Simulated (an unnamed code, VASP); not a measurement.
# IrSe2 (1T-IrSe2 bilayer, AA) in two plane-wave programs, part 2 of 2

One calculation is typed for both programs; each brings its own data sets. How far apart do they land? Of the first pair: The structure shown is the start of the unnamed-code relaxation below; VASP solves that cell, so the two are compared at the walk's first step.

VASP 6.6.1 and the unnamed code.

So far: Set-up; the unnamed code: relaxation, PBE with D3(BJ).

### Step 3. VASP: single point, PBE with D3(BJ), start cell, pair 1

Level of this step: PBE with D3(BJ), zero-moment start; plane waves and PAW (Se, Ir) (VASP).

The same cell, functional, mesh and smearing now go to VASP, with its own data sets.

Lines of VASP's logs that name or quote its potential files are left out.

The input, INCAR:

```
SYSTEM = IrSe2
PREC = Accurate
ENCUT = 400
EDIFF = 1E-06
NELM = 200
ISMEAR = -1
SIGMA = 0.05
LREAL = .FALSE.
ALGO = Normal
GGA = PE
IVDW = 12
NBANDS = 30
ISPIN = 2
MAGMOM = -0 -0 0 0 -0 0
LASPH = .TRUE.
LMAXMIX = 4
LORBIT = 11
LWAVE = .FALSE.
LCHARG = .FALSE.
ISIF = 2
LDIPOL = .TRUE.
IDIPOL = 3
DIPOL = 0.5 0.5 0.5
LVHAR = .TRUE.
GGA_COMPAT = .FALSE.
NELMDL = -8
KPAR = 2
```

The input, POSCAR:

```
IrSe2
1.0
    3.5602070000      0.0000000000      0.0000000000
   -1.7801030000      3.0832300000      0.0000000000
    0.0000000000      0.0000000000     48.4144050000
Se Ir
4 2
Direct
    0.6666664254      0.3333332252      0.4100019405
    0.3333331316      0.6666664504      0.4679847248
    0.6666664254      0.3333332252      0.5320152546
    0.3333331316      0.6666664504      0.5899980595
    0.0000000000      0.0000000000      0.4389933327
    0.0000000000      0.0000000000      0.5610066673
```

The input, KPOINTS:

```
Automatic mesh
0
Gamma
12 12 1
0 0 0
```

Potentials, in the order of the species: Se and Ir (PBE family, release 64).

Started as:

```
> mpirun -np 2 vasp_std
```

Numbers of over 12 decimals in the logs are rounded to 6 here.

Output:

```text
[banner, memory and clock lines left out]
running    2 mpi-ranks, on    1 nodes
 distrk:  each k-point on    1 cores,    2 groups
 distr:  one band on    1 cores,    1 groups

 POSCAR found type information on POSCAR SeIr
 POSCAR found :  2 types and       6 ions
 LDA part: xc-table for (Slater+PW92), standard interpolation
 POSCAR, INCAR and KPOINTS ok, starting setup
 FFT: planning ... GRIDC
 FFT: planning ... GRID_SOFT
 FFT: planning ... GRID
 WAVECAR not read
 entering main loop
       N       E                     dE             d eps       ncg     rms          rms(c)
DAV:   1     0.322327122621E+03    0.32233E+03   -0.11938E+04  2320   0.829E+02
DAV:   2     0.732628492356E+01   -0.31500E+03   -0.29497E+03  3344   0.222E+02
DAV:   3    -0.328025219381E+02   -0.40129E+02   -0.39632E+02  2976   0.828E+01
DAV:   4    -0.338852785259E+02   -0.10828E+01   -0.10521E+01  2942   0.168E+01
DAV:   5    -0.339093407656E+02   -0.24062E-01   -0.23971E-01  2952   0.219E+00
DAV:   6    -0.339100529415E+02   -0.71218E-03   -0.71208E-03  3016   0.384E-01
DAV:   7    -0.339100766216E+02   -0.23680E-04   -0.23680E-04  3072   0.617E-02
DAV:   8    -0.339100774143E+02   -0.79272E-06   -0.79226E-06  2938   0.110E-02    0.210E+01
DAV:   9    -0.333875888173E+02    0.52249E+00   -0.66631E+00  3276   0.229E+01    0.100E+01
DAV:  10    -0.333005236610E+02    0.87065E-01   -0.48843E+00  3144   0.227E+01    0.766E+00
DAV:  11    -0.327909907900E+02    0.50953E+00   -0.11003E+00  3074   0.108E+01    0.453E-01
DAV:  12    -0.327970633612E+02   -0.60726E-02   -0.80849E-02  2712   0.147E+00    0.319E-01
DAV:  13    -0.327960819624E+02    0.98140E-03   -0.47208E-03  3072   0.569E-01    0.127E-01
DAV:  14    -0.327962145293E+02   -0.13257E-03   -0.43575E-04  2912   0.173E-01    0.429E-02
[...]
DAV:  20    -0.327963650994E+02   -0.28151E-04   -0.26023E-06  2204   0.537E-03    0.197E-03
DAV:  21    -0.327963861449E+02   -0.21046E-04   -0.93126E-07  2024   0.249E-03    0.148E-03
DAV:  22    -0.327963961293E+02   -0.99844E-05   -0.21327E-07  2012   0.269E-03    0.720E-04
DAV:  23    -0.327964022522E+02   -0.61229E-05   -0.65604E-08  1780   0.103E-03    0.489E-04
DAV:  24    -0.327964078573E+02   -0.56051E-05   -0.10266E-07  1898   0.725E-04    0.400E-04
DAV:  25    -0.327964101400E+02   -0.22827E-05   -0.19944E-08  1656   0.602E-04    0.168E-04
DAV:  26    -0.327964114207E+02   -0.12807E-05   -0.17475E-08  1714   0.382E-04    0.207E-04
DAV:  27    -0.327964118848E+02   -0.46413E-06   -0.88164E-09  1598   0.272E-04
   1 F= -.34969609E+02 E0= -.34935104E+02  d E =-.690109E-01  mag=    -0.0000
```

Parts of OUTCAR (step 3):

```text
ion  position               nearest neighbor table
   1  0.667  0.333  0.410-   5 2.49   5 2.49   5 2.49
   2  0.333  0.667  0.468-   5 2.49   5 2.49   5 2.49
   3  0.667  0.333  0.532-   6 2.49   6 2.49   6 2.49
   4  0.333  0.667  0.590-   6 2.49   6 2.49   6 2.49
   5  0.000  0.000  0.439-   1 2.49   2 2.49   2 2.49   1 2.49   1 2.49   2 2.49
   6  0.000  0.000  0.561-   4 2.49   4 2.49   3 2.49   4 2.49   3 2.49   3 2.49

  LATTYP: Found a hexagonal cell.
 ALAT       =     3.5602070000
 C/A-ratio  =    13.5987612518

 Subroutine GETGRP returns: Found 12 space group operations
 (whereof 12 operations were pure point group operations)

The static configuration has the point symmetry D_3d.

 Found     19 irreducible k-points:

   k-points           NKPTS =     19   k-points in BZ     NKDIM =     19   number of bands    NBANDS=     30

   dimension x,y,z NGX =    24 NGY =   24 NGZ =  320
   dimension x,y,z NGXF=    48 NGYF=   48 NGZF=  640

   ENCUT  =  400.0 eV  29.40 Ry    5.42 a.u.   5.81  5.81 78.95*2*pi/ulx,y,z

   NELECT =      42.0000    total number of electrons

 k-points in reciprocal lattice and weights: Automatic mesh
   0.00000000  0.00000000  0.00000000       0.007
   0.08333333  0.00000000  0.00000000       0.042
   0.16666667  0.00000000  0.00000000       0.042
   0.25000000  0.00000000  0.00000000       0.042
   0.33333333  0.00000000  0.00000000       0.042
   0.41666667  0.00000000  0.00000000       0.042
   0.50000000  0.00000000  0.00000000       0.021
   0.08333333  0.08333333  0.00000000       0.042
   0.16666667  0.08333333  0.00000000       0.083
[...]
0.33333333  0.25000000  0.00000000       0.083
   0.33333333  0.33333333  0.00000000       0.014

 dipolmoment           0.000000      0.000000      0.000007 electrons x Angstroem

 average (electrostatic) potential at core
       1 -61.4097       2 -61.4689       3 -61.4688       4 -61.4096       5 -60.9860
       6 -60.9859

 E-fermi :  -2.8385

 spin component 1
 k-point     1 :       0.0000    0.0000    0.0000
  band No.  band energies     occupation
    ...
     18      -3.2351      0.99964
     19      -2.9897      0.95363
     20      -2.9897      0.95363
     21      -2.9131      0.81653
     22      -2.9131      0.81652
     23       0.4230      0.00000
     24       0.4230      0.00000
     25       0.5870      0.00000
     26       0.5870      0.00000
     27       1.5810      0.00000
    ...

 k-point     2 :       0.0833    0.0000    0.0000
  band No.  band energies     occupation
    ...
     16      -4.1508      1.00000
     17      -4.1404      1.00000
     18      -3.5111      1.00000
     19      -2.8994      0.77189
     20      -2.8958      0.75874
     21      -2.8172      0.39524
     22      -2.5715      0.00477
     23      -0.1042      0.00000
     24       0.0341      0.00000
     25       0.2855      0.00000
    ...

 k-point     3 :       0.1667    0.0000    0.0000
  band No.  band energies     occupation
    ...
     15      -4.6000      1.00000
     16      -4.4841      1.00000
     17      -4.1474      1.00000
     18      -3.4699      1.00000
     19      -2.8755      0.67714
     20      -2.7803      0.23782
     21      -2.6901      0.04891
     22      -2.4072      0.00018
     23      -0.8619      0.00000
     24      -0.6890      0.00000
    ...

 k-point     4 :       0.2500    0.0000    0.0000
  band No.  band energies     occupation
    ...
     16      -4.6695      1.00000
     17      -4.1385      1.00000
     18      -3.7484      1.00000
     19      -2.9731      0.93660
     20      -2.8829      0.70866
     21      -2.7831      0.24828
     22      -2.5675      0.00441
     23      -1.1964      0.00000
     24      -0.5758      0.00000
     25      -0.0791      0.00000
    ...

 k-point     5 :       0.3333    0.0000    0.0000
  band No.  band energies     occupation
    ...
     17      -4.5983      1.00000
     18      -4.2896      1.00000
     19      -3.2353      0.99964
     20      -3.1597      0.99838
     21      -3.1467      0.99790
     22      -2.8311      0.46321
     23      -0.7739      0.00000
     24      -0.1172      0.00000
     25      -0.0382      0.00000
     26       0.2257      0.00000
    ...

 k-point     6 :       0.4167    0.0000    0.0000
  band No.  band energies     occupation
    ...
     18      -4.5954      1.00000
     19      -3.6996      1.00000
     20      -3.6464      1.00000
     21      -3.4551      1.00000
     22      -3.3117      0.99992
     23      -0.2518      0.00000
     24       0.0420      0.00000
     25       0.2893      0.00000
     26       0.3323      0.00000
     27       1.7453      0.00000
    ...

 Edisp (eV)   -2.17320

  Total       2.58252     2.58252    -1.89420     0.00000     0.00000    -0.00000
  in kB       7.78573     7.78573    -5.71058     0.00000     0.00000    -0.00000
  external pressure =        3.29 kB  Pullay stress =        0.00 kB

  energy-cutoff  :      400.00
  volume of cell :      531.44
      direct lattice vectors                 reciprocal lattice vectors
     3.560207000  0.000000000  0.000000000     0.280882544  0.162167551  0.000000000
    -1.780103000  3.083230000  0.000000000     0.000000000  0.324335194  0.000000000
     0.000000000  0.000000000 48.414405000     0.000000000  0.000000000  0.020655010

 POSITION                                       TOTAL-FORCE (eV/Angst)
 -----------------------------------------------------------------------------------
      1.78010      1.02774     19.85000        -0.000000      0.000000      0.006484
      0.00000      2.05549     22.65720        -0.000000      0.000000      0.085767
      1.78010      1.02774     25.75720         0.000000      0.000000     -0.085767
      0.00000      2.05549     28.56441         0.000000     -0.000000     -0.006484
      0.00000      0.00000     21.25360         0.000000      0.000000      0.261385
      0.00000      0.00000     27.16080         0.000000      0.000000     -0.261385
 -----------------------------------------------------------------------------------
    total drift:                                0.000664      0.000664      0.000764

  FREE ENERGIE OF THE ION-ELECTRON SYSTEM (eV)
  ---------------------------------------------------
  free  energy   TOTEN  =       -34.9696094058 eV

  energy  without entropy=      -34.9005985368  energy(sigma->0) =      -34.93510397

 vacuum level on the upper side and lower side of the slab         2.384         2.384

 total charge
# of ion       s       p       d       tot
------------------------------------------
    1        1.475   2.263   0.068   3.805
    2        1.478   2.255   0.069   3.802
    3        1.478   2.255   0.069   3.802
    4        1.475   2.263   0.068   3.805
    5        0.649   0.631   7.098   8.379
    6        0.649   0.631   7.098   8.379
--------------------------------------------------
tot          7.204  10.298  14.470  31.972

 magnetization (x)
# of ion       s       p       d       tot
------------------------------------------
    1        0.000  -0.000  -0.000  -0.000
    2       -0.000  -0.000  -0.000  -0.000
    3       -0.000  -0.000  -0.000  -0.000
    4        0.000  -0.000  -0.000  -0.000
    5        0.000  -0.000  -0.000  -0.000
    6        0.000  -0.000  -0.000  -0.000
--------------------------------------------------
tot          0.000  -0.000  -0.000  -0.000

[... 2 further parts left out ...]
```

This run allows spin, but its moments start at zero, where symmetry between the spins tends to hold them, although Ir can carry a moment.

### Step 4. Comparison

Known differences besides the potentials themselves: the unnamed code cuts the interaction across the vacuum, VASP repeats the sheet with a dipole correction (LDIPOL); the data sets hold 98 valence electrons in the unnamed code (on its default PAW (the set named soft_2) files) and 42 in VASP; the cutoff is 420 eV in the unnamed code and 400 eV in VASP. Total energies have different zeros and are not compared.

Forces (eV/Å; atoms numbered as in POSCAR):

| atom | unnamed code x, y, z | VASP x, y, z |
| --- | --- | --- |
| Se1 | 0.000, 0.000, 0.054 | 0.000, 0.000, 0.006 |
| Se2 | 0.000, 0.000, 0.041 | 0.000, 0.000, 0.086 |
| Se3 | 0.000, 0.000, -0.041 | 0.000, 0.000, -0.086 |
| Se4 | 0.000, 0.000, -0.054 | 0.000, 0.000, -0.006 |
| Ir5 | 0.000, 0.000, 0.259 | 0.000, 0.000, 0.261 |
| Ir6 | 0.000, 0.000, -0.259 | 0.000, 0.000, -0.261 |

The forces differ by 22 meV/Å r.m.s., which is 23.6 % of the r.m.s. force of 0.092 eV/Å (both taken over all components). Moments aren't recorded for both runs of this pair, so they may hold unlike magnetic states. Where the cell holds vacuum, a pressure given here is an average over it and none of the material.

### Step 5. The unnamed code: relaxation, PBE with D3(BJ)

This run makes the geometry at which the two programs are then compared.

The structure compared here is the end of the unnamed-code relaxation.

This is the run of step 2 again, met here at its other cell.

### Step 6. VASP: single point, PBE with D3(BJ), relaxed cell, pair 2

The same cell, functional, mesh and smearing now go to VASP, with its own data sets.

INCAR is that of step 3.

The input, POSCAR:

```
IrSe2
1.0
    3.6674947843      0.0000000000      0.0000000000
   -1.8337473922      3.1761436515      0.0000000000
    0.0000000000      0.0000000000     48.4144048641
Se Ir
4 2
Direct
    0.6666666667      0.3333333333      0.4214501503
    0.3333333333      0.6666666667      0.4758955465
    0.6666666667      0.3333333333      0.5241044535
    0.3333333333      0.6666666667      0.5785498497
    0.0000000000      0.0000000000      0.4484711801
    0.0000000000      0.0000000000      0.5515288199
```

KPOINTS is that of step 3.

Started as:

```
> mpirun -np 2 vasp_std
```

Output:

```text
[... set-up lines as in an earlier step ...]
 entering main loop
       N       E                     dE             d eps       ncg     rms          rms(c)
DAV:   1     0.325294233425E+03    0.32529E+03   -0.11712E+04  2336   0.820E+02
DAV:   2     0.789944652332E+01   -0.31739E+03   -0.29888E+03  3462   0.217E+02
DAV:   3    -0.330316226553E+02   -0.40931E+02   -0.40396E+02  3026   0.826E+01
DAV:   4    -0.340672783318E+02   -0.10357E+01   -0.10188E+01  2984   0.166E+01
[...]
DAV:  26    -0.330209363090E+02   -0.16637E-05   -0.11063E-08  1656   0.451E-04    0.154E-04
DAV:  27    -0.330209375715E+02   -0.12625E-05   -0.35959E-08  1798   0.451E-04    0.319E-04
DAV:  28    -0.330209380906E+02   -0.51904E-06   -0.45215E-09  1674   0.465E-04
   1 F= -.35300371E+02 E0= -.35271531E+02  d E =-.576793E-01  mag=     0.0000
```

OUTCAR, selected parts (step 6):

```text
 Edisp (eV)   -2.27943

  Total       0.24101     0.24101     0.17587    -0.00000     0.00000     0.00000
  in kB       0.68469     0.68469     0.49964    -0.00000     0.00000     0.00000
  external pressure =        0.62 kB  Pullay stress =        0.00 kB

 POSITION                                       TOTAL-FORCE (eV/Angst)
 -----------------------------------------------------------------------------------
      1.83375      1.05871     20.40426         0.000000      0.000000     -0.039663
     -0.00000      2.11743     23.04020        -0.000000      0.000000      0.047095
      1.83375      1.05871     25.37421         0.000000     -0.000000     -0.047095
     -0.00000      2.11743     28.01015         0.000000     -0.000000      0.039663
      0.00000      0.00000     21.71247         0.000000      0.000000     -0.002638
      0.00000      0.00000     26.70194         0.000000     -0.000000      0.002638
 -----------------------------------------------------------------------------------
    total drift:                               -0.000000     -0.000000     -0.000000

  FREE ENERGIE OF THE ION-ELECTRON SYSTEM (eV)
  ---------------------------------------------------
  free  energy   TOTEN  =       -35.3003706507 eV

  energy  without entropy=      -35.2426913571  energy(sigma->0) =      -35.27153100

 magnetization (x)
# of ion       s       p       d       tot
------------------------------------------
    1        0.000   0.000   0.000   0.000
    2        0.000   0.000   0.000   0.000
    3        0.000   0.000   0.000   0.000
    4        0.000   0.000   0.000   0.000
    5       -0.000   0.000   0.000   0.000
    6       -0.000   0.000   0.000   0.000
--------------------------------------------------
tot          0.000   0.000   0.000   0.000

[... 1 part as in an earlier step ...]

[... 2 further parts left out ...]
[key lines of the parts left out:]
E-fermi :  -3.0140
```

### Step 7. Comparison

What differs besides the data sets and the points named for the pairs above, as far as they apply: the data sets hold 98 valence electrons in the unnamed code (on its default PAW (the set named soft_2) files) and 42 in VASP. Total energies have different zeros and are not compared.

Forces (eV/Å; atoms numbered as in POSCAR):

| atom | unnamed code x, y, z | VASP x, y, z |
| --- | --- | --- |
| Se1 | 0.000, 0.000, 0.001 | 0.000, 0.000, -0.040 |
| Se2 | 0.000, 0.000, 0.000 | 0.000, 0.000, 0.047 |
| Se3 | 0.000, 0.000, 0.000 | 0.000, 0.000, -0.047 |
| Se4 | 0.000, 0.000, -0.001 | 0.000, 0.000, 0.040 |
| Ir5 | 0.000, 0.000, -0.001 | 0.000, 0.000, -0.003 |
| Ir6 | 0.000, 0.000, 0.001 | 0.000, 0.000, 0.003 |

The forces differ by 21 meV/Å r.m.s., where the r.m.s. force is 0.000 eV/Å in the unnamed code and 0.021 eV/Å in VASP: the atoms lie near their places of rest in the unnamed code, so a percentage would say little (all taken over all components). Where the cell holds vacuum, a pressure given here is an average over it and none of the material.

### Step 8. Outcome

| Quantity | Value |
| --- | --- |
| r.m.s. force difference (single point, PBE with D3(BJ), start cell, pair 1) | 22 meV/Å |
| r.m.s. force difference (single point, PBE with D3(BJ), relaxed cell, pair 2) | 21 meV/Å |

The r.m.s. force difference is 22 meV/Å (single point, PBE with D3(BJ), start cell, pair 1), beyond the 12 meV/Å picked in this series as the mark of a large difference. The data sets hold unlike numbers of valence electrons (98 in the unnamed code and 42 in VASP), so part of the differences may come from the potentials. What causes the difference of the single point, PBE with D3(BJ), start cell, pair 1 pair stays open here. What causes the difference of the single point, PBE with D3(BJ), relaxed cell, pair 2 pair stays open here. How closely two codes agree says nothing of how well the functional describes the real material.

[Lines on the potential files, build, host, timing and source positions are cut from VASP's logs without a mark.]

[Logs are printed without paths, hosts, clocks, repeated set-up lines and the standing remarks that a program may print on its own settings, such as how far it seeks lower states.]

[Hosts, paths, dates, database ids (printed as entryN), source tags and the programs' standing remarks are cut or masked in the printed files.]

[VASP runs that did not converge can be left out without a line of their own.]
